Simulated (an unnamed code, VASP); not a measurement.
## Cross-check of Al11InGa16N28 (GaN/AlInN (0001) stack, 2 of 24 barrier cations In) between VASP and the unnamed code

Wanted: the spread between two codes on one cell, functional and k mesh. Of the first pair: The structure shown is the start of the unnamed-code relaxation below; VASP solves that cell, so the two are compared at the walk's first step.

Method: plane waves, with VASP 6.6.1 beside it; PBE, in the unnamed code.

### 1. Set-up

The cell holds 112 atoms: 32 Ga, 56 N, 22 Al and 2 In. Cell: a = 6.440 Å, b = 6.440 Å, c = 35.960 Å, α = 90.0°, β = 90.0°, γ = 120.0°. It derives from GaN (wurtzite GaN). Wurtzite (0001) bilayers, 2 x 2 surface cells at the lattice constant of GaN (3.22 A): 8 of GaN and 6 of AlN with 2 of 24 Al given to In at random, periodic; (so at first; earlier steps may have moved the atoms), displaced by a Gaussian of 0.015 A. Lattice constants are starting values near those of PBE. The structure's axis is c.

### 2. The unnamed code: relaxation, PBE

The unnamed code runs on its default PAW (the set named soft_2) files.

The two programs are compared at the cell with which this relaxation starts, whose forces are those of its first step.

The input, input.yaml:

```yaml
crystal:
  lattice:
    - [6.44, 0.0, 0.0]
    - [-3.22, 5.5772, 0.0]
    - [0.0, 0.0, 35.96]
  atoms:
    - { symbol: Ga, position: [0.16963, 0.33169, 0.01758] }
    - { symbol: "N", position: [0.16533, 0.33566, 0.0719] }
    - { symbol: Ga, position: [0.00304, 0.99795, 0.09079] }
    - { symbol: "N", position: [0.00139, 0.00393, 0.14486] }
    - { symbol: Ga, position: [0.1654, 0.3323, 0.16399] }
    - { symbol: "N", position: [0.16387, 0.33287, 0.21821] }
    - { symbol: Ga, position: [0.00088, 0.00157, 0.23591] }
    - { symbol: "N", position: [0.00388, 0.00242, 0.29164] }
    - { symbol: Ga, position: [0.16785, 0.33149, 0.30918] }
    - { symbol: "N", position: [0.16413, 0.33261, 0.36451] }
    - { symbol: Ga, position: [0.99786, 0.99893, 0.3818] }
    - { symbol: "N", position: [0.99713, 0.99819, 0.43715] }
    - { symbol: Ga, position: [0.16438, 0.33396, 0.45564] }
    - { symbol: "N", position: [0.16814, 0.33282, 0.50964] }
    - { symbol: Ga, position: [0.00054, 0.00455, 0.52783] }
    - { symbol: "N", position: [0.99877, 0.00051, 0.58375] }
    - { symbol: Al, position: [0.16778, 0.33499, 0.59912] }
    - { symbol: "N", position: [0.16431, 0.33026, 0.65225] }
    - { symbol: Al, position: [0.0003, 0.00158, 0.66887] }
    - { symbol: "N", position: [0.00255, 0.00077, 0.72228] }
    - { symbol: In, position: [0.16659, 0.3367, 0.73826] }
    - { symbol: "N", position: [0.16663, 0.33465, 0.7914] }
    - { symbol: Al, position: [0.00468, 0.00409, 0.80848] }
    - { symbol: "N", position: [0.99481, 0.99612, 0.86075] }
    - { symbol: Al, position: [0.16822, 0.33569, 0.87722] }
    - { symbol: "N", position: [0.16154, 0.33251, 0.93082] }
    - { symbol: Al, position: [0.00156, 0.00205, 0.94651] }
    - { symbol: "N", position: [0.99978, 0.0005, 0.00017] }
    - { symbol: Ga, position: [0.16729, 0.83365, 0.01752] }
    - { symbol: "N", position: [0.16771, 0.83366, 0.07333] }
    - { symbol: Ga, position: [0.00304, 0.5005, 0.0905] }
    - { symbol: "N", position: [0.99908, 0.50114, 0.14575] }
    - { symbol: Ga, position: [0.16592, 0.83345, 0.16326] }
    - { symbol: "N", position: [0.16769, 0.83213, 0.21909] }
    - { symbol: Ga, position: [0.00174, 0.5016, 0.23592] }
    - { symbol: "N", position: [0.00139, 0.50199, 0.29104] }
    - { symbol: Ga, position: [0.16609, 0.83342, 0.30866] }
    - { symbol: "N", position: [0.16854, 0.83561, 0.36394] }
    - { symbol: Ga, position: [0.99905, 0.49647, 0.38208] }
    - { symbol: "N", position: [0.99774, 0.50302, 0.43732] }
    - { symbol: Ga, position: [0.16557, 0.83125, 0.45548] }
    - { symbol: "N", position: [0.16875, 0.82834, 0.51053] }
    - { symbol: Ga, position: [0.00425, 0.50091, 0.52731] }
    - { symbol: "N", position: [0.00177, 0.49951, 0.58262] }
    - { symbol: Al, position: [0.16454, 0.83481, 0.59933] }
    - { symbol: "N", position: [0.16591, 0.83473, 0.65191] }
    - { symbol: Al, position: [0.00193, 0.50013, 0.66844] }
    - { symbol: "N", position: [0.00093, 0.50234, 0.72223] }
    - { symbol: Al, position: [0.16809, 0.8337, 0.73807] }
    - { symbol: "N", position: [0.16842, 0.83396, 0.79172] }
    - { symbol: Al, position: [0.996, 0.49345, 0.808] }
    - { symbol: "N", position: [0.00569, 0.50119, 0.86091] }
    - { symbol: Al, position: [0.16619, 0.83301, 0.87709] }
    - { symbol: "N", position: [0.16336, 0.83194, 0.93006] }
    - { symbol: Al, position: [0.00018, 0.4992, 0.94681] }
    - { symbol: "N", position: [0.00092, 0.50265, 9.0e-05] }
    - { symbol: Ga, position: [0.66922, 0.32823, 0.01753] }
    - { symbol: "N", position: [0.67217, 0.34013, 0.07276] }
    - { symbol: Ga, position: [0.4998, 0.99939, 0.09121] }
    - { symbol: "N", position: [0.50025, 0.00183, 0.14558] }
    - { symbol: Ga, position: [0.66412, 0.33418, 0.16372] }
    - { symbol: "N", position: [0.66953, 0.33304, 0.21832] }
    - { symbol: Ga, position: [0.50163, 0.00065, 0.23649] }
    - { symbol: "N", position: [0.50139, 0.00312, 0.29159] }
    - { symbol: Ga, position: [0.6726, 0.33632, 0.30951] }
    - { symbol: "N", position: [0.66369, 0.33495, 0.36447] }
    - { symbol: Ga, position: [0.50329, 0.00281, 0.38192] }
    - { symbol: "N", position: [0.50116, 0.99849, 0.43797] }
    - { symbol: Ga, position: [0.6612, 0.3286, 0.45426] }
    - { symbol: "N", position: [0.66309, 0.33032, 0.51083] }
    - { symbol: Ga, position: [0.49743, 0.99639, 0.52827] }
    - { symbol: "N", position: [0.49697, 0.99667, 0.58324] }
    - { symbol: Al, position: [0.66753, 0.33216, 0.59959] }
    - { symbol: "N", position: [0.66914, 0.33768, 0.6526] }
    - { symbol: Al, position: [0.50378, 0.00029, 0.66801] }
    - { symbol: "N", position: [0.50497, 0.99853, 0.72183] }
    - { symbol: Al, position: [0.66476, 0.33279, 0.73814] }
    - { symbol: "N", position: [0.66803, 0.33511, 0.79218] }
    - { symbol: Al, position: [0.49806, 0.99668, 0.80707] }
    - { symbol: "N", position: [0.4962, 0.9955, 0.8613] }
    - { symbol: Al, position: [0.66509, 0.3325, 0.87708] }
    - { symbol: "N", position: [0.66226, 0.33102, 0.93076] }
    - { symbol: Al, position: [0.50084, 0.99881, 0.94736] }
    - { symbol: "N", position: [0.49649, 0.99907, 0.9999] }
    - { symbol: Ga, position: [0.66277, 0.83854, 0.01795] }
    - { symbol: "N", position: [0.66699, 0.83885, 0.0731] }
    - { symbol: Ga, position: [0.50018, 0.49837, 0.0907] }
    - { symbol: "N", position: [0.49752, 0.50214, 0.14556] }
    - { symbol: Ga, position: [0.6686, 0.83657, 0.16363] }
    - { symbol: "N", position: [0.66765, 0.83408, 0.21827] }
    - { symbol: Ga, position: [0.50402, 0.50415, 0.23669] }
    - { symbol: "N", position: [0.50088, 0.49764, 0.29107] }
    - { symbol: Ga, position: [0.66497, 0.83665, 0.30913] }
    - { symbol: "N", position: [0.66888, 0.83123, 0.36411] }
    - { symbol: Ga, position: [0.50146, 0.50248, 0.38212] }
    - { symbol: "N", position: [0.50051, 0.50004, 0.43723] }
    - { symbol: Ga, position: [0.66418, 0.83355, 0.45487] }
    - { symbol: "N", position: [0.6672, 0.83466, 0.50973] }
    - { symbol: Ga, position: [0.4994, 0.4992, 0.52798] }
    - { symbol: "N", position: [0.50054, 0.49743, 0.58311] }
    - { symbol: Al, position: [0.6695, 0.82938, 0.59865] }
    - { symbol: "N", position: [0.66424, 0.83258, 0.65307] }
    - { symbol: Al, position: [0.4991, 0.49813, 0.66878] }
    - { symbol: "N", position: [0.50011, 0.50302, 0.72204] }
    - { symbol: Al, position: [0.66901, 0.83155, 0.73931] }
    - { symbol: "N", position: [0.66947, 0.83509, 0.79141] }
    - { symbol: Al, position: [0.49714, 0.49767, 0.80751] }
    - { symbol: "N", position: [0.49852, 0.50076, 0.86061] }
    - { symbol: In, position: [0.6694, 0.8359, 0.87679] }
    - { symbol: "N", position: [0.66912, 0.83269, 0.93096] }
    - { symbol: Al, position: [0.50253, 0.50302, 0.94619] }
    - { symbol: "N", position: [0.5017, 0.5039, 0.99974] }
kpoints:
  mp_grid: { grid: [3, 3, 1] }
hamiltonian:
  xc: pbe
scf:
  occupations: { method: fermi_dirac, width: 0.025 }
output:
  forces: true
relax:
  f_tol: 0.04
  max_steps: 150
  cell: { fix: [a, b, alpha, beta, gamma] }
```

Run with:

```sh
dft run input.yaml --threads 6 --pin off --max-ram 102400MiB --backend cuda --events-out ev --progress --plain --runs-dir out
```

Numbers of over 12 decimals in the logs are rounded to 6 here.

The program printed:

```text
Engine: dft, x86_64-unknown-linux-gnu
Pseudopotentials: kind: paw
Pseudopotential: Ga, paw, valence charge 13, recommended cutoff 420 eV (normal), Ga.paw
Pseudopotential: N, paw, valence charge 5, recommended cutoff 420 eV (normal), N.paw
Pseudopotential: Al, paw, valence charge 3, recommended cutoff 420 eV (normal), Al.paw
Pseudopotential: In, paw, valence charge 13, recommended cutoff 420 eV (normal), In.paw
Functional definition: PBE
  parameter kappa = 0.804
  parameter beta = 0.066725
  exchange = pbe_x(kappa = kappa, mu = beta*pi^2/3)
  correlation = pbe_c(beta = beta)
device memory: the entry about to start is reckoned to put 26.0 GiB on a device that reports 78.6 GiB free
GPU FFT provider: cuFFT
GPU libraries: cuBLAS 13.8.2, cuFFT 12.4.0, cuSOLVER 12.3.4
Crystal: 112 atoms, lattice volume = 1291.581 Å³
Basis set: ecut = 420 eV, 25309 PW (Γ), exchange–correlation on 90×90×486 points (8 copies of the dense FFT grid, shifted against one another)
Bands: 506, of which v1, the nominal top of the filled ones, is band 394 counted from 1 (393 counted from 0)
Symmetry: 1 space group operations
Space group: P1 (ITA 1), of the structure as read, at distance tolerance 1.1e-4 Å
k-points: 5 of 9 (time reversal used)
Non-local potential: Ga, projectors of the file, l = 0: 2, l = 1: 2, l = 2: 3, l = 3: 1
Non-local potential: N, projectors of the file, l = 0: 2, l = 1: 2, l = 2: 1
Non-local potential: Al, projectors of the file, l = 0: 2, l = 1: 2, l = 2: 1
Non-local potential: In, projectors of the file, l = 0: 2, l = 1: 2, l = 2: 2, l = 3: 2
PAW form: soft (Blöchl's): semilocal exchange-correlation on the pseudo side does not see the compensation charge
PAW one-centre angular grid: Ga, 590 points (default); XC on 64 Gauss nodes
PAW one-centre angular grid: N, 110 points (default); XC on 64 Gauss nodes
PAW one-centre angular grid: Al, 110 points (default); XC on 64 Gauss nodes
PAW one-centre angular grid: In, 590 points (default); XC on 64 Gauss nodes
Initial density: superposition of atomic densities (neutral atoms: chi_scale 0, normalization atom), corrected by the library's trained network
Initial wavefunctions: pseudopotential atomic-orbital guess
GPU buffer pool allocated for 492075 grid points (all kernels)
GPU transforms: local potential and band sums: pruned to the plane-wave sphere, on 45×45×243
Functional: x = pbe(κ = 0.804, μ = 0.219515), c = pbe(β = 0.066725)
SCF iter   1: F=—  HF=-165664.252837 eV  |F-HF|=—  |Δ(HF+E_count)|=         —  Δρ=1.32e-3  dr2=5.65e-2  ethr=1.77e-3  ⟨swp⟩=6.0  Hψ=9801  notcnv=0  defer=150
preconditioner: auto → Resta (q_TF=auto, 2.513 Å⁻¹)  ε∞=4.4  [insulator: Δε(μ)=1.745 eV  Ē_g=15.617 eV  σ=0.025 eV  W_gap=1.00  n_scr=370 (ndim 8)  ℏωp=29.0 eV  f_vac=0.000  D(μ)=0.00/eV (n_scr^D=0)  ε∞_Penn≈4.4]
SCF iter   2: F=—  HF=-165664.255582 eV  |F-HF|=—  |Δ(HF+E_count)|=   2.74e-3  Δρ=7.48e-4  dr2=2.86e-2  ethr=7.16e-6  ⟨swp⟩=2.0  Hψ=4378  notcnv=0  defer=474
SCF iter   3: F=—  HF=-165664.254999 eV  |F-HF|=—  |Δ(HF+E_count)|=   5.83e-4  Δρ=3.10e-4  dr2=7.51e-3  ethr=3.63e-6  ⟨swp⟩=2.2  Hψ=3027  notcnv=0  defer=474
SCF iter   4: F=—  HF=-165664.252896 eV  |F-HF|=—  |Δ(HF+E_count)|=   2.10e-3  Δρ=1.62e-4  dr2=3.52e-3  ethr=9.53e-7  ⟨swp⟩=2.0  Hψ=3865  notcnv=0  defer=474
SCF iter   5: F=—  HF=-165664.252431 eV  |F-HF|=—  |Δ(HF+E_count)|=   4.65e-4  Δρ=8.12e-5  dr2=1.28e-3  ethr=4.47e-7  ⟨swp⟩=2.4  Hψ=3670  notcnv=0  defer=474
SCF iter   6: F=—  HF=-165664.252180 eV  |F-HF|=—  |Δ(HF+E_count)|=   2.51e-4  Δρ=3.99e-5  dr2=3.15e-4  ethr=1.62e-7  ⟨swp⟩=2.0  Hψ=2413  notcnv=0  defer=474
SCF iter   7: F=—  HF=-165664.252110 eV  |F-HF|=—  |Δ(HF+E_count)|=   7.00e-5  Δρ=2.49e-5  dr2=2.13e-5  ethr=4.00e-8  ⟨swp⟩=2.0  Hψ=2611  notcnv=0  defer=474
SCF iter   8: F=—  HF=-165664.253408 eV  |F-HF|=—  |Δ(HF+E_count)|=   1.30e-3  Δρ=1.52e-5  dr2=2.98e-6  ethr=2.70e-9  ⟨swp⟩=2.2  Hψ=4487  notcnv=0  defer=522
SCF iter   9: F=—  HF=-165664.253407 eV  |F-HF|=—  |Δ(HF+E_count)|=   1.42e-6  Δρ=5.91e-6  dr2=7.07e-7  ethr=3.78e-10  ⟨swp⟩=2.0  Hψ=3969  notcnv=0  defer=522
SCF iter  10: F=—  HF=-165664.253407 eV  |F-HF|=—  |Δ(HF+E_count)|=   2.90e-8  Δρ=1.86e-6  dr2=1.44e-7  ethr=8.98e-11  ⟨swp⟩=2.0  Hψ=3962  notcnv=0  defer=522
SCF iter  11: F=-165664.253407 eV  HF=-165664.253407 eV  |F-HF|=5.42e-8  |Δ(HF+E_count)|=   1.71e-8  Δρ=7.17e-7  dr2=5.82e-8  ethr=1.27e-11  ⟨swp⟩=3.2  Hψ=6531  notcnv=0
SCF 1 converged in 11 iterations: F = -165664.253407 eV  dr2 = 5.82e-8
  greatest PAW one-centre occupation: 0.995 electrons in one spin orbital (limit 2), on the Ga atom at site 28 (counted from 0), in its partial waves of l = 2
[...]
- { symbol: Ga, position: [0.000370098, 0.000112251, 0.236948] }
    - { symbol: N, position: [0.000271829, 0.000171701, 0.291821] }
    - { symbol: Ga, position: [0.166952, 0.333535, 0.309458] }
    - { symbol: N, position: [0.166857, 0.333616, 0.364329] }
    - { symbol: Ga, position: [1.000201, 1.000308, 0.381984] }
    - { symbol: N, position: [1.000142, 1.000417, 0.436855] }
    - { symbol: Ga, position: [0.166762, 0.333729, 0.454499] }
    - { symbol: N, position: [0.166665, 0.333813, 0.509371] }
    - { symbol: Ga, position: [0.000132313, 0.000769614, 0.527158] }
    - { symbol: N, position: [1.000109, 0.000932473, 0.582211] }
    - { symbol: Al, position: [0.166665, 0.333794, 0.598123] }
    - { symbol: N, position: [0.166614, 0.333822, 0.651344] }
    - { symbol: Al, position: [-0.00267733, -0.0040697, 0.666198] }
    - { symbol: N, position: [-0.014040, -0.026314, 0.718661] }
    - { symbol: In, position: [0.165795, 0.334619, 0.736665] }
    - { symbol: N, position: [0.165539, 0.334929, 0.795793] }
    - { symbol: Al, position: [0.00272194, -0.00091774, 0.807684] }
    - { symbol: N, position: [1.025534, 1.010403, 0.859981] }
    - { symbol: Al, position: [0.168508, 0.331985, 0.877138] }
    - { symbol: N, position: [0.167730, 0.332713, 0.931017] }
    - { symbol: Al, position: [0.00471034, 0.00200031, 0.948896] }
    - { symbol: N, position: [1.003562, 0.00129667, 0.00167667] }
    - { symbol: Ga, position: [0.166680, 0.832096, 0.019642] }
    - { symbol: N, position: [0.166835, 0.832561, 0.074387] }
    - { symbol: Ga, position: [0.000560152, 0.499888, 0.092170] }
    - { symbol: N, position: [1.000490, 0.499998, 0.146934] }
    - { symbol: Ga, position: [0.167258, 0.833544, 0.164420] }
    - { symbol: N, position: [0.167100, 0.833533, 0.219295] }
    - { symbol: Ga, position: [0.000374951, 0.500131, 0.236918] }
    - { symbol: N, position: [0.000292322, 0.500196, 0.291803] }
    - { symbol: Ga, position: [0.166937, 0.833515, 0.309464] }
    - { symbol: N, position: [0.166874, 0.833625, 0.364343] }
    - { symbol: Ga, position: [1.000203, 0.500275, 0.381980] }
    - { symbol: N, position: [1.000132, 0.500367, 0.436850] }
    - { symbol: Ga, position: [0.166577, 0.833605, 0.454508] }
    - { symbol: N, position: [0.166337, 0.833598, 0.509384] }
    - { symbol: Ga, position: [0.000143768, 0.500350, 0.527186] }
    - { symbol: N, position: [0.000109575, 0.500346, 0.582276] }
    - { symbol: Al, position: [0.167804, 0.834653, 0.597523] }
    - { symbol: N, position: [0.168621, 0.835249, 0.650213] }
    - { symbol: Al, position: [-0.00246053, 0.502916, 0.665948] }
    - { symbol: N, position: [-0.013795, 0.514266, 0.718211] }
    - { symbol: Al, position: [0.163530, 0.831884, 0.736472] }
    - { symbol: N, position: [0.165028, 0.831805, 0.789900] }
    - { symbol: Al, position: [0.998120, 0.502282, 0.808442] }
    - { symbol: N, position: [-0.000927254, 0.501374, 0.861940] }
    - { symbol: Al, position: [0.168723, 0.835922, 0.877900] }
    - { symbol: N, position: [0.168650, 0.834163, 0.931423] }
    - { symbol: Al, position: [0.000953789, 0.499489, 0.947335] }
[...]
- { symbol: Ga, position: [0.668377, 0.333757, 0.019646] }
[...]
- { symbol: Ga, position: [0.500852, 0.999609, 0.091804] }
[...]
- { symbol: Ga, position: [0.666922, 0.333240, 0.164421] }
[...]
- { symbol: Ga, position: [0.500369, 0.000126538, 0.236951] }
[...]
- { symbol: Ga, position: [0.666979, 0.333552, 0.309464] }
[...]
- { symbol: Ga, position: [0.500170, 0.000309082, 0.382005] }
[...]
- { symbol: Ga, position: [0.666861, 0.333887, 0.454504] }
[...]
- { symbol: Ga, position: [0.500001, 1.000462, 0.526913] }
[...]
- { symbol: Al, position: [0.665810, 0.332655, 0.597525] }
[...]
- { symbol: Al, position: [0.500007, 0.000422538, 0.667023] }
[...]
- { symbol: Al, position: [0.668566, 0.336919, 0.736467] }
[...]
- { symbol: Al, position: [0.497861, 1.002595, 0.806093] }
[...]
- { symbol: Al, position: [0.664534, 0.331749, 0.877898] }
[...]
- { symbol: Al, position: [0.498925, 1.001521, 0.949235] }
[...]
- { symbol: Ga, position: [0.667428, 0.833030, 0.018776] }
[...]
- { symbol: Ga, position: [0.500849, 0.500459, 0.091834] }
[...]
- { symbol: Ga, position: [0.667135, 0.833347, 0.164425] }
[...]
- { symbol: Ga, position: [0.500399, 0.500145, 0.236957] }
[...]
- { symbol: Ga, position: [0.666928, 0.833546, 0.309474] }
[...]
- { symbol: Ga, position: [0.500176, 0.500304, 0.381981] }
[...]
- { symbol: Ga, position: [0.666848, 0.833642, 0.454501] }
    - { symbol: N, position: [0.666843, 0.833620, 0.509376] }
    - { symbol: Ga, position: [0.499734, 0.500321, 0.527157] }
    - { symbol: N, position: [0.499540, 0.500346, 0.582215] }
    - { symbol: Al, position: [0.666047, 0.834417, 0.597505] }
    - { symbol: N, position: [0.665556, 0.834880, 0.650200] }
    - { symbol: Al, position: [0.504533, 0.503133, 0.666198] }
    - { symbol: N, position: [0.526761, 0.514499, 0.718663] }
    - { symbol: Al, position: [0.667773, 0.832673, 0.737038] }
    - { symbol: N, position: [0.667056, 0.833403, 0.790998] }
    - { symbol: Al, position: [0.501381, 0.497775, 0.807682] }
    - { symbol: N, position: [0.490084, 0.474955, 0.859979] }
    - { symbol: In, position: [0.665849, 0.834665, 0.878247] }
    - { symbol: N, position: [0.667202, 0.833217, 0.937334] }
    - { symbol: Al, position: [0.498467, 0.495739, 0.948900] }
    - { symbol: N, position: [0.499180, 0.496909, 1.001681] }
```

Wall time 20 s (1 × NVIDIA H100 80GB HBM3 with 6 threads of AMD EPYC 7R13 (Zen 3), shared host); peak memory 1.5 GiB.

Reading the cycles: dr2 is the Hartree energy of the density residual (eV), the measure of convergence; HF is the Harris–Foulkes estimate of the energy, which meets the free energy F at convergence.

(Continued in part 2 of 2.)

[Lines on the potential files, build, host, timing and source positions are cut from VASP's logs without a mark.]

[Logs are printed without paths, hosts, clocks, repeated set-up lines and the standing remarks that a program may print on its own settings, such as how far it seeks lower states.]

[Hosts, paths, dates, database ids (printed as entryN), source tags and the programs' standing remarks are cut or masked in the printed files.]

[VASP runs that did not converge can be left out without a line of their own.]
